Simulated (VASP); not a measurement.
Method: r2SCAN meta-GGA, VASP's PBE PAW potentials (set 64) (plane waves; VASP).

The input files of a VASP run:

INCAR:
```
! general
SYSTEM   =  VCu3S4
PREC     =  Accurate
ENCUT    =  400   ! plane-wave cut-off (eV)
LREAL    =  .FALSE.
LASPH    =  .TRUE.   ! aspherical one-centre terms

! electronic loop
EDIFF    =  1E-7   ! SCF stop (eV)
NELM     =  100   ! most electronic steps
ALGO     =  Normal   ! blocked Davidson
LMAXMIX  =  4   ! l cut-off of mixed one-centre charges
LMIXTAU  =  .TRUE.

! smearing
ISMEAR   =  -5

! functional
METAGGA  =  R2SCAN

! ions
ISIF     =  2

! output
LWAVE    =  .FALSE.
LCHARG   =  .FALSE.
LORBIT   =  11
NEDOS    =  601   ! DOS grid

! other
LEFG     =  .TRUE.
```

**KPOINTS**
```
Automatic mesh
0
Gamma
5 5 5
0 0 0
```

**KPOINTS_OPT**
```
k-points along high-symmetry lines
10
Line-mode
Reciprocal
  0.000000   0.000000   0.000000 ! GAMMA
  0.000000   0.500000   0.000000 ! X

  0.000000   0.500000   0.000000 ! X
  0.500000   0.500000   0.000000 ! M

  0.500000   0.500000   0.000000 ! M
  0.000000   0.000000   0.000000 ! GAMMA

  0.000000   0.000000   0.000000 ! GAMMA
  0.500000   0.500000   0.500000 ! R

  0.500000   0.500000   0.500000 ! R
  0.000000   0.500000   0.000000 ! X

  0.500000   0.500000   0.500000 ! R
  0.500000   0.500000   0.000000 ! M
```

File POSCAR:
```
VCu3S4
1
    5.3653239492     0.0000000000     0.0000000000
    0.0000000000     5.3653239492     0.0000000000
    0.0000000000     0.0000000000     5.3653239492
V Cu S
1 3 4
Direct
  0.0000000000   0.0000000000   0.0000000000
  0.5000000000   0.0000000000   0.0000000000
  0.0000000000   0.0000000000   0.5000000000
  0.0000000000   0.5000000000   0.0000000000
  0.2371585533   0.2371585533   0.2371585533
  0.2371585533   0.7628414467   0.7628414467
  0.7628414467   0.2371585533   0.7628414467
  0.7628414467   0.7628414467   0.2371585533
```

POTCAR, in this order: V_sv Cu S (PBE.64 set). Program: vasp_std.

Output

File OSZICAR:
```
       N       E                     dE             d eps       ncg     rms          rms(c)
DAV:   1     0.637267053219E+03    0.63727E+03   -0.27379E+04   864   0.168E+03
DAV:   2    -0.503666642904E+01   -0.64230E+03   -0.62733E+03   848   0.446E+02
DAV:   3    -0.981915313881E+02   -0.93155E+02   -0.91046E+02  1220   0.187E+02
DAV:   4    -0.104146705471E+03   -0.59552E+01   -0.59154E+01  1336   0.520E+01
DAV:   5    -0.104233200434E+03   -0.86495E-01   -0.86295E-01  1278   0.726E+00    0.351E+01
DAV:   6    -0.918934910973E+02    0.12340E+02   -0.10563E+02  1240   0.166E+02    0.193E+01
DAV:   7    -0.845849580148E+02    0.73085E+01   -0.23471E+01  1144   0.924E+01    0.127E+01
DAV:   8    -0.845522661549E+02    0.32692E-01   -0.91294E+00  1368   0.425E+01    0.842E+00
DAV:   9    -0.841355108329E+02    0.41676E+00   -0.13413E+00  1358   0.177E+01    0.237E+00
DAV:  10    -0.843938522263E+02   -0.25834E+00   -0.45632E-01  1184   0.499E+00    0.132E+00
DAV:  11    -0.844127312601E+02   -0.18879E-01   -0.52004E-02  1226   0.254E+00    0.564E-01
DAV:  12    -0.844192853576E+02   -0.65541E-02   -0.99973E-03   982   0.752E-01    0.366E-01
DAV:  13    -0.844191889947E+02    0.96363E-04   -0.87324E-03  1088   0.887E-01    0.116E-01
DAV:  14    -0.844192885191E+02   -0.99524E-04   -0.43075E-03   920   0.511E-01    0.664E-02
DAV:  15    -0.844211364295E+02   -0.18479E-02   -0.14335E-03   896   0.256E-01    0.232E-02
DAV:  16    -0.844211513471E+02   -0.14918E-04   -0.99502E-05   902   0.689E-02    0.129E-02
DAV:  17    -0.844211573544E+02   -0.60072E-05   -0.89406E-05  1026   0.772E-02    0.111E-02
DAV:  18    -0.844211807329E+02   -0.23379E-04   -0.12956E-05  1252   0.432E-02    0.503E-03
DAV:  19    -0.844211846769E+02   -0.39440E-05   -0.73803E-06   880   0.146E-02    0.197E-03
DAV:  20    -0.844211862289E+02   -0.15520E-05   -0.11955E-06   990   0.909E-03    0.584E-04
DAV:  21    -0.844211865728E+02   -0.34393E-06   -0.24438E-07   636   0.397E-03    0.707E-04
DAV:  22    -0.844211866526E+02   -0.79798E-07   -0.60039E-08   480   0.412E-03
   1 F= -.84421187E+02 E0= -.84421187E+02  d E =0.000000E+00
       N       E                     dE             ncg
       N       E                     dE             ncg
       N       E                     dE             ncg
       N       E                     dE             ncg
       N       E                     dE             ncg
       N       E                     dE             ncg
```

OUTCAR:
```
------------------------ aborting loop because EDIFF is reached ----------------------------------------
  FORCE on cell =-STRESS in cart. coord.  units (eV):
  Direction    XX          YY          ZZ          XY          YZ          ZX
  --------------------------------------------------------------------------------------
  Total       -0.0114616     -0.0114616     -0.0114616     -0.0000000      0.0000000     -0.0000000
  in kB       -0.1188964     -0.1188964     -0.1188964     -0.0000000      0.0000000     -0.0000000
  external PRESSURE =      -0.1188964 kB  Pullay stress =       0.0000000 kB
  volume of cell :      154.45
      direct lattice vectors                 reciprocal lattice vectors
     5.365323949  0.000000000  0.000000000     0.186382036  0.000000000  0.000000000
     0.000000000  5.365323949  0.000000000     0.000000000  0.186382036  0.000000000
     0.000000000  0.000000000  5.365323949     0.000000000  0.000000000  0.186382036
 POSITION                                       TOTAL-FORCE (eV/Angst)
 -----------------------------------------------------------------------------------
      0.00000      0.00000      0.00000         0.000000     -0.000000      0.000000
      2.68266      0.00000      0.00000         0.000000      0.000000      0.000000
      0.00000      0.00000      2.68266         0.000000      0.000000      0.000000
      0.00000      2.68266      0.00000         0.000000      0.000000      0.000000
      1.27243      1.27243      1.27243         0.001931      0.001931      0.001931
      1.27243      4.09289      4.09289         0.001931     -0.001931     -0.001931
      4.09289      1.27243      4.09289        -0.001931      0.001931     -0.001931
      4.09289      4.09289      1.27243        -0.001931     -0.001931      0.001931
 -----------------------------------------------------------------------------------
    total drift:                               -0.000000     -0.000000      0.000000
  FREE ENERGIE OF THE ION-ELECTRON SYSTEM (eV)
  ---------------------------------------------------
  free  energy   TOTEN  =       -84.4211866526 eV

  energy  without entropy=      -84.4211866526  energy(sigma->0) =      -84.42118665

 total charge

# of ion       s       p       d       tot
------------------------------------------
    1        2.298   6.275   3.165  11.738
    2        0.405   0.455   9.221  10.082
    3        0.405   0.455   9.221  10.082
    4        0.405   0.455   9.221  10.082
    5        1.330   2.394   0.000   3.723
    6        1.330   2.394   0.000   3.723
    7        1.330   2.394   0.000   3.723
    8        1.330   2.394   0.000   3.723
--------------------------------------------------
tot          8.831  17.216  30.829  56.876

 Electric field gradients after diagonalization (V/A^2)
 (convention: |V_zz| > |V_xx| > |V_yy|)
----------------------------------------------------------------------
 ion       V_xx      V_yy      V_zz     asymmetry (V_yy - V_xx)/ V_zz
----------------------------------------------------------------------
   1      -0.000    -0.000    -0.000      -0.100
   2      11.639    11.639   -23.278       0.000
   3      11.639    11.639   -23.278       0.000
   4      11.639    11.639   -23.278       0.000
   5      11.678    11.678   -23.357       0.000
   6      11.678    11.678   -23.357       0.000
   7      11.678    11.678   -23.357       0.000
   8      11.678    11.678   -23.357       0.000
```
(Selected blocks of OUTCAR.)

### OUTCAR
```
 val. band max:        3.7534464988   @ k =   0.4000   0.4000   0.4000

 cond. band min:       5.1418747725   @ k =   0.4000   0.0000   0.0000


 Fermi energy:         3.7572837255

 k-point     1 :       0.0000    0.0000    0.0000
  band No.  band energies     occupation
      1     -63.3154      2.00000
      2     -36.0951      2.00000
      3     -36.0951      2.00000
      4     -36.0951      2.00000
      5     -10.6807      2.00000
      6      -9.3976      2.00000
      7      -9.3976      2.00000
      8      -9.3976      2.00000
      9      -2.2830      2.00000
     10      -2.2830      2.00000
     11      -1.5117      2.00000
     12      -0.6781      2.00000
     13      -0.6781      2.00000
     14      -0.6781      2.00000
     15      -0.0241      2.00000
     16      -0.0241      2.00000
     17      -0.0241      2.00000
     18       0.6510      2.00000
     19       0.6510      2.00000
     20       0.6510      2.00000
     21       0.9007      2.00000
     22       0.9007      2.00000
     23       1.4661      2.00000
     24       1.4661      2.00000
     25       1.4661      2.00000
     26       1.5968      2.00000
     27       1.5968      2.00000
     28       1.6182      2.00000
     29       2.3169      2.00000
     30       2.3169      2.00000
     31       2.3169      2.00000
     32       2.4819      2.00000
     33       3.2863      2.00000
     34       3.2863      2.00000
     35       3.2863      2.00000
     36       5.2451      0.00000
     37       5.2451      0.00000
     38       5.8893      0.00000
     39       5.8893      0.00000
     40       5.8893      0.00000
     41       7.1085      0.00000
     42       9.2750      0.00000

 k-point     2 :       0.2000    0.0000    0.0000
  band No.  band energies     occupation
      1     -63.3154      2.00000
      2     -36.0954      2.00000
      3     -36.0952      2.00000
      4     -36.0952      2.00000
      5     -10.5908      2.00000
      6      -9.5160      2.00000
...
```

The compound is VCu3S4 in the sg215 structure. It was relaxed first. The band edges printed above are those of the 5×5×5 mesh, which misses R and X. With the high-symmetry lines included, the gap is indirect, from R to X, and smaller: 1.20 eV. The run is not spin-polarised, so no magnetic state was tried.
